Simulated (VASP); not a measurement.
# Ti2CF2 MXene monolayer in VASP, part 3 of 4

Aim: model Ti2CF2 MXene monolayer by a slab and find how far its highest filled level lies below the vacuum.

VASP 6.6.1; PBE with D3(BJ), no spin polarisation; plane waves and PAW (F, Ti, C).

So far. Step 2 (Relaxing the slab): The run ended after 11 ionic steps, 1.288 eV below its first step, once forces and stress met EDIFFG = -0.02. Step 3 (Potential and states of the slab): The vacuum level lies 4.97 eV above the Fermi level at the upper face; both faces agree, as the slab has next to no dipole.

### Step 4. The slab in a field, field -0.1

A field across the slab, with the atoms held, gives the electronic response: the dipole changes linearly with the field, and the energy has a linear term from the slab's own dipole and a quadratic one from its polarisability.

The input, INCAR:

```
SYSTEM = Ti2CF2
PREC = Normal
ENCUT = 520
EDIFF = 1E-06
NELM = 120
ISMEAR = -1
SIGMA = 0.05
LREAL = .FALSE.
ALGO = Fast
GGA = PE
IVDW = 12
NBANDS = 19
LASPH = .TRUE.
LORBIT = 11
LWAVE = .FALSE.
LCHARG = .FALSE.
KPAR = 2
IDIPOL = 3
LDIPOL = .TRUE.
DIPOL = 0.5 0.5 0.5
EFIELD = -0.1
LVHAR = .TRUE.
```

The input, POSCAR:

```
Ti2CF2
1.0
    3.0327463367      0.0000000000      0.0000000000
   -1.5163731683      2.6264353708      0.0000000000
    0.0000000000      0.0000000000     22.2755009081
F Ti C
2 2 1
Direct
    0.3333333333      0.6666666667      0.3923813106
    0.6666666667      0.3333333333      0.6076186894
    0.6666666667      0.3333333333      0.4484502217
    0.3333333333      0.6666666667      0.5515497783
    0.0000000000      0.0000000000      0.5000000000
```

The input, KPOINTS:

```
Automatic mesh
0
Gamma
12 12 1
0 0 0
```

The projector-augmented-wave data sets are F, Ti and C (PBE family, release 64).

The run is started by

```console
$ mpirun -np 2 vasp_std
```

The log of the run:

```text
[... set-up lines as in an earlier step ...]
 entering main loop
       N       E                     dE             d eps       ncg     rms          rms(c)
DAV:   1     0.312906039584E+03    0.31291E+03   -0.10105E+04   722   0.110E+03
DAV:   2     0.142368664590E+02   -0.29867E+03   -0.29001E+03  1136   0.265E+02
DAV:   3    -0.471194017407E+02   -0.61356E+02   -0.60786E+02   808   0.155E+02
DAV:   4    -0.496572475451E+02   -0.25378E+01   -0.25352E+01   919   0.390E+01
DAV:   5    -0.497121163984E+02   -0.54869E-01   -0.54861E-01  1006   0.528E+00    0.326E+01
RMM:   6    -0.387348364577E+02    0.10977E+02   -0.49537E+01   805   0.445E+01    0.448E+00
RMM:   7    -0.391575047537E+02   -0.42267E+00   -0.70714E+00   860   0.203E+01    0.797E+00
RMM:   8    -0.394198499821E+02   -0.26235E+00   -0.25104E+00   991   0.745E+00    0.725E+00
RMM:   9    -0.433703165090E+02   -0.39505E+01   -0.20616E+01  1275   0.235E+01    0.138E+01
RMM:  10    -0.435884401024E+02   -0.21812E+00   -0.52418E-01  1056   0.389E+00    0.142E+01
RMM:  11    -0.434350248591E+02    0.15342E+00   -0.45546E-01   980   0.359E+00    0.145E+01
RMM:  12    -0.448201092176E+02   -0.13851E+01   -0.10772E+00  1078   0.591E+00    0.182E+01
RMM:  13    -0.422813330449E+02    0.25388E+01   -0.19116E+00  1050   0.754E+00    0.139E+01
RMM:  14    -0.417444823719E+02    0.53685E+00   -0.32565E-01   991   0.318E+00    0.128E+01
RMM:  15    -0.407359160700E+02    0.10086E+01   -0.89365E-01  1111   0.486E+00    0.101E+01
RMM:  16    -0.404630629156E+02    0.27285E+00   -0.17295E-01  1066   0.227E+00    0.912E+00
RMM:  17    -0.399410576638E+02    0.52201E+00   -0.49117E-01  1188   0.373E+00    0.693E+00
RMM:  18    -0.392538816891E+02    0.68718E+00   -0.24848E+00  1297   0.820E+00    0.229E+00
RMM:  19    -0.392166462024E+02    0.37235E-01   -0.17175E-01  1147   0.222E+00    0.142E+00
RMM:  20    -0.392109568028E+02    0.56894E-02   -0.11976E-02  1017   0.590E-01    0.125E+00
RMM:  21    -0.391921241471E+02    0.18833E-01   -0.46192E-02  1090   0.124E+00    0.635E-01
RMM:  22    -0.391866465158E+02    0.54776E-02   -0.19788E-02  1044   0.806E-01    0.318E-01
RMM:  23    -0.391862993648E+02    0.34715E-03   -0.15644E-03  1025   0.245E-01    0.284E-01
RMM:  24    -0.391853339219E+02    0.96544E-03   -0.28506E-03  1024   0.264E-01    0.168E-01
RMM:  25    -0.391849295179E+02    0.40440E-03   -0.22210E-03  1054   0.269E-01    0.541E-02
RMM:  26    -0.391849539167E+02   -0.24399E-04   -0.27786E-04  1072   0.961E-02    0.430E-02
RMM:  27    -0.391849603417E+02   -0.64250E-05   -0.20516E-04   995   0.879E-02    0.632E-03
RMM:  28    -0.391849861411E+02   -0.25799E-04   -0.83532E-05   933   0.435E-02    0.923E-03
RMM:  29    -0.391849960773E+02   -0.99362E-05   -0.14637E-05   913   0.215E-02    0.130E-02
RMM:  30    -0.391850001752E+02   -0.40979E-05   -0.41753E-06   782   0.119E-02    0.164E-02
RMM:  31    -0.391850017309E+02   -0.15558E-05   -0.66885E-07   636   0.600E-03    0.163E-02
RMM:  32    -0.391850002858E+02    0.14451E-05   -0.20537E-06   624   0.844E-03    0.127E-02
RMM:  33    -0.391849992575E+02    0.10283E-05   -0.34506E-06   628   0.926E-03    0.920E-03
RMM:  34    -0.391849988065E+02    0.45097E-06   -0.24375E-06   531   0.857E-03
   1 F= -.40283060E+02 E0= -.40274267E+02  d E =-.175860E-01
```

The job ended after 32 s (2 MPI ranks of Intel Xeon 6975P-C (Granite Rapids), shared host; peak memory 0.46 GiB).

Parts of OUTCAR (step 4):

```text
The static configuration has the point symmetry D_3d.

 Found     19 irreducible k-points:

   NELECT =      26.0000    total number of electrons

 dipolmoment           0.000000      0.000000     -0.022099 electrons x Angstroem

 E-fermi :  -2.1676

 k-point     1 :       0.0000    0.0000    0.0000
  band No.  band energies     occupation
    ...
     10      -5.9264      2.00000
     11      -4.7335      2.00000
     12      -4.7335      2.00000
     13      -2.2375      1.60346
     14      -2.2375      1.60345
     15      -2.0299      0.11967
     16      -0.6607      0.00000
     17      -0.6592      0.00000
     18      -0.5969      0.00000
     19      -0.0680      0.00000

 k-point     2 :       0.0833    0.0000    0.0000
  band No.  band energies     occupation
    ...
     10      -5.8829      2.00000
     11      -4.9992      2.00000
     12      -4.7942      2.00000
     13      -2.3632      1.96074
     14      -2.1128      0.50103
     15      -1.9371      0.01968
     16      -0.7203      0.00000
     17      -0.6468      0.00000
     18      -0.6176      0.00000
     19       0.0939      0.00000

 Edisp (eV)   -1.09806

  Total       0.01588     0.01588    -0.09103     0.00000     0.00000    -0.00000
  in kB       0.14343     0.14343    -0.82200     0.00000     0.00000    -0.00000
  external pressure =       -0.18 kB  Pullay stress =        0.00 kB

 POSITION                                       TOTAL-FORCE (eV/Angst)
 -----------------------------------------------------------------------------------
     -0.00000      1.75096      8.74049        -0.000000     -0.000000     -0.033850
      1.51637      0.87548     13.53501        -0.000000      0.000000     -0.036758
      1.51637      0.87548      9.98945        -0.000000      0.000000      0.038142
     -0.00000      1.75096     12.28605         0.000000      0.000000      0.041493
      0.00000      0.00000     11.13775        -0.000000      0.000000     -0.009027
 -----------------------------------------------------------------------------------
    total drift:                               -0.000000     -0.000000     -0.000039

  FREE ENERGIE OF THE ION-ELECTRON SYSTEM (eV)
  ---------------------------------------------------
  free  energy   TOTEN  =       -40.2830599998 eV

  energy  without entropy=      -40.2654740075  energy(sigma->0) =      -40.27426700

 vacuum level on the upper side and lower side of the slab         3.635         1.980

 total charge
# of ion       s       p       d       tot
------------------------------------------
    1        1.739   4.346   0.000   6.085
    2        1.739   4.344   0.000   6.083
    3        0.462   0.774   2.719   3.955
    4        0.462   0.775   2.715   3.952
    5        0.896   1.578   0.000   2.474
--------------------------------------------------
tot          5.298  11.818   5.434  22.550

[... 8 parts as in an earlier step ...]

[... 5 further parts left out ...]
```

Numbers from this step:

| Quantity | Value |
| --- | --- |
| electronic cycles | 34 |
| Fermi energy | -2.168 eV |
| dipole moment | 0, 0, -0.02210 e·Å |

Zero at the Fermi level. Table of planar average of the electrostatic potential by height:

```
height (Å)  planar average of the electrostatic potential (eV)
         0                                                4.98
         1                                                4.21
         2                                                4.31
         3                                                4.41
         4                                                4.51
         5                                                4.61
         6                                                4.71
         7                                                4.79
         8                                                3.69
         9                                               -6.75
        10                                               -5.73
        11                                               -8.25
        12                                               -5.43
        13                                               -4.74
        14                                               0.714
        15                                                5.04
        16                                                5.21
        17                                                5.31
        18                                                5.41
        19                                                5.51
        20                                                5.61
        21                                                5.71
        22                                                5.75
```

VASP counts the dipole in electrons times Å, so a positive number points the physical dipole along −c. A positive EFIELD is likewise a physical field along −c.

Energy at zero smearing: -40.27427 eV.

### Step 5. The slab in a field, field 0.1

INCAR, as its differences from that of step 4:

```diff
@@ -20,3 +20,3 @@
 DIPOL = 0.5 0.5 0.5
-EFIELD = -0.1
+EFIELD = 0.1
 LVHAR = .TRUE.
```

POSCAR is that of step 4.

KPOINTS is that of step 4.

The run is started by

```console
$ mpirun -np 2 vasp_std
```

The log of the run:

```text
[... set-up lines as in an earlier step ...]
 entering main loop
       N       E                     dE             d eps       ncg     rms          rms(c)
DAV:   1     0.312478894206E+03    0.31248E+03   -0.10106E+04   722   0.110E+03
DAV:   2     0.149439856922E+02   -0.29753E+03   -0.28864E+03  1095   0.265E+02
DAV:   3    -0.471461874278E+02   -0.62090E+02   -0.61503E+02   832   0.155E+02
DAV:   4    -0.496596210773E+02   -0.25134E+01   -0.25101E+01   928   0.384E+01
DAV:   5    -0.497122797610E+02   -0.52659E-01   -0.52642E-01  1031   0.522E+00    0.326E+01
RMM:   6    -0.387032720921E+02    0.11009E+02   -0.49257E+01   812   0.445E+01    0.445E+00
RMM:   7    -0.391771386073E+02   -0.47387E+00   -0.74025E+00   866   0.203E+01    0.789E+00
RMM:   8    -0.394353789546E+02   -0.25824E+00   -0.24099E+00   986   0.737E+00    0.731E+00
RMM:   9    -0.434836648768E+02   -0.40483E+01   -0.21093E+01  1277   0.237E+01    0.144E+01
RMM:  10    -0.429994875360E+02    0.48418E+00   -0.55176E-01   986   0.447E+00    0.137E+01
RMM:  11    -0.419169165889E+02    0.10826E+01   -0.56985E-01   937   0.391E+00    0.132E+01
RMM:  12    -0.418436242503E+02    0.73292E-01   -0.82622E-02  1005   0.160E+00    0.132E+01
RMM:  13    -0.403355214968E+02    0.15081E+01   -0.21832E+00  1271   0.772E+00    0.844E+00
RMM:  14    -0.398400886182E+02    0.49543E+00   -0.65349E-01  1172   0.419E+00    0.622E+00
RMM:  15    -0.397630655377E+02    0.77023E-01   -0.51450E-02  1094   0.147E+00    0.577E+00
RMM:  16    -0.394246325231E+02    0.33843E+00   -0.52221E-01  1250   0.382E+00    0.362E+00
RMM:  17    -0.393513297610E+02    0.73303E-01   -0.78782E-02  1122   0.141E+00    0.302E+00
RMM:  18    -0.392052957856E+02    0.14603E+00   -0.44602E-01  1276   0.364E+00    0.116E+00
RMM:  19    -0.391842561777E+02    0.21040E-01   -0.16024E-01  1210   0.223E+00    0.156E-01
RMM:  20    -0.391846310956E+02   -0.37492E-03   -0.35223E-03  1033   0.357E-01    0.121E-01
RMM:  21    -0.391852408500E+02   -0.60975E-03   -0.11053E-02  1044   0.606E-01    0.165E-01
RMM:  22    -0.391854070992E+02   -0.16625E-03   -0.11221E-03  1071   0.196E-01    0.164E-01
RMM:  23    -0.391854646762E+02   -0.57577E-04   -0.15070E-04  1016   0.676E-02    0.169E-01
RMM:  24    -0.391854483874E+02    0.16289E-04   -0.43958E-05   987   0.435E-02    0.164E-01
RMM:  25    -0.391851741513E+02    0.27424E-03   -0.51188E-04  1100   0.124E-01    0.104E-01
RMM:  26    -0.391850801612E+02    0.93990E-04   -0.17807E-04   972   0.782E-02    0.726E-02
RMM:  27    -0.391850326202E+02    0.47541E-04   -0.11534E-04   985   0.589E-02    0.488E-02
RMM:  28    -0.391850016382E+02    0.30982E-04   -0.12806E-04  1001   0.627E-02    0.177E-02
RMM:  29    -0.391849984235E+02    0.32148E-05   -0.18638E-05   917   0.278E-02    0.925E-03
RMM:  30    -0.391849981226E+02    0.30088E-06   -0.55264E-06   698   0.141E-02
   1 F= -.40283059E+02 E0= -.40274267E+02  d E =-.175855E-01
```

It took 29 s on 2 MPI ranks; peak memory 0.47 GiB.

OUTCAR, selected parts (step 5):

```text
   NELECT =      26.0000    total number of electrons

 dipolmoment           0.000000      0.000000      0.022101 electrons x Angstroem

 E-fermi :  -2.1672

 k-point     1 :       0.0000    0.0000    0.0000
  band No.  band energies     occupation
    ...
     10      -5.9260      2.00000
     11      -4.7330      2.00000
     12      -4.7330      2.00000
     13      -2.2371      1.60355
     14      -2.2371      1.60355
     15      -2.0295      0.11964
     16      -0.6602      0.00000
     17      -0.6590      0.00000
     18      -0.5964      0.00000
     19      -0.0360      0.00000

 Edisp (eV)   -1.09806

  Total       0.01130     0.01130    -0.09633     0.00000    -0.00000    -0.00000
  in kB       0.10202     0.10202    -0.86988     0.00000    -0.00000    -0.00000
  external pressure =       -0.22 kB  Pullay stress =        0.00 kB

 POSITION                                       TOTAL-FORCE (eV/Angst)
 -----------------------------------------------------------------------------------
     -0.00000      1.75096      8.74049         0.000000     -0.000000      0.036319
      1.51637      0.87548     13.53501        -0.000000      0.000000      0.034173
      1.51637      0.87548      9.98945         0.000000     -0.000000     -0.041967
     -0.00000      1.75096     12.28605        -0.000000      0.000000     -0.037613
      0.00000      0.00000     11.13775        -0.000000      0.000000      0.009089
 -----------------------------------------------------------------------------------
    total drift:                                0.000000      0.000000      0.000115

  FREE ENERGIE OF THE ION-ELECTRON SYSTEM (eV)
  ---------------------------------------------------
  free  energy   TOTEN  =       -40.2830593159 eV

  energy  without entropy=      -40.2654738633  energy(sigma->0) =      -40.27426659

 vacuum level on the upper side and lower side of the slab         1.980         3.635

[... 8 parts as in an earlier step ...]

[... 9 further parts left out ...]
```

This step gave:

```yaml
electronic_cycles: 30
fermi_energy: -2.167 eV
dipole_moment: 0, 0, 0.02210 e·Å
```

Zero at the Fermi level. Planar average of the electrostatic potential against height:

height (Å), planar average of the electrostatic potential (eV) and a bar from the least value:
```
      0.0       4.97 ############################
      0.5       5.79 ##############################
      1.0       5.74 ##############################
      1.5       5.69 ##############################
      2.0       5.64 ##############################
      2.5       5.59 ##############################
      3.0       5.54 #############################
      3.5       5.49 #############################
      4.0       5.44 #############################
      4.5       5.39 #############################
      5.0       5.34 #############################
      5.5       5.29 #############################
      6.0       5.24 #############################
      6.5       5.18 #############################
      7.0       5.11 #############################
      7.5       4.92 ############################
      8.0       3.84 ##########################
      8.5      -3.46 ##########
      9.0      -6.69 ###
      9.5      -4.72 ########
     10.0      -5.72 #####
     10.5      -5.36 ######
     11.0      -8.25 
     11.5      -7.70 #
     12.0      -5.43 ######
     12.5      -5.52 ######
     13.0      -4.79 #######
     13.5      -6.47 ####
     14.0       0.60 ###################
     14.5       4.39 ###########################
     15.0       4.77 ############################
     15.5       4.78 ############################
     16.0       4.74 ############################
     16.5       4.69 ############################
     17.0       4.64 ############################
     17.5       4.59 ###########################
     18.0       4.54 ###########################
     18.5       4.49 ###########################
     19.0       4.44 ###########################
     19.5       4.39 ###########################
     20.0       4.34 ###########################
     20.5       4.29 ###########################
     21.0       4.24 ###########################
     21.5       4.19 ###########################
     22.0       4.20 ###########################
```

Energy at zero smearing: -40.27427 eV.

### Step 6. Putting the energies together

This step: slab, PBE + D3(BJ); plane waves and PAW (VASP 6.6.1).

No new run; the numbers come from the runs before.

This step gave:

```
polarisability per area of the slab or monolayer : 0.3995 Å
```

VASP counts both for electrons: a positive EFIELD is a field along -c, and a positive dipole, in electrons times A, points along -c. Field, by row:

```
EFIELD (eV/Å)  dipole along z (e Å)  energy change (eV)
         -0.1               -0.0221           -0.001106
            0                     0                   0
          0.1                0.0221           -0.001106
```

The polarisability is the slope of the dipole against the field, as a volume for each unit of area.

[end of part 3 of 4]

[Lines on the potential files, build, host, timing and source positions are cut from VASP's logs without a mark.]

[Logs are printed without paths, hosts, clocks, repeated set-up lines and the standing remarks that a program may print on its own settings, such as how far it seeks lower states.]

[Hosts, paths, dates, database ids (printed as entryN), source tags and the programs' standing remarks are cut or masked in the printed files.]

[In band tables of VASP the shares of atoms and orbitals are scaled to a sum of 1 inside the atoms' spheres.]

[Runs that stopped without an error message from VASP are left out.]
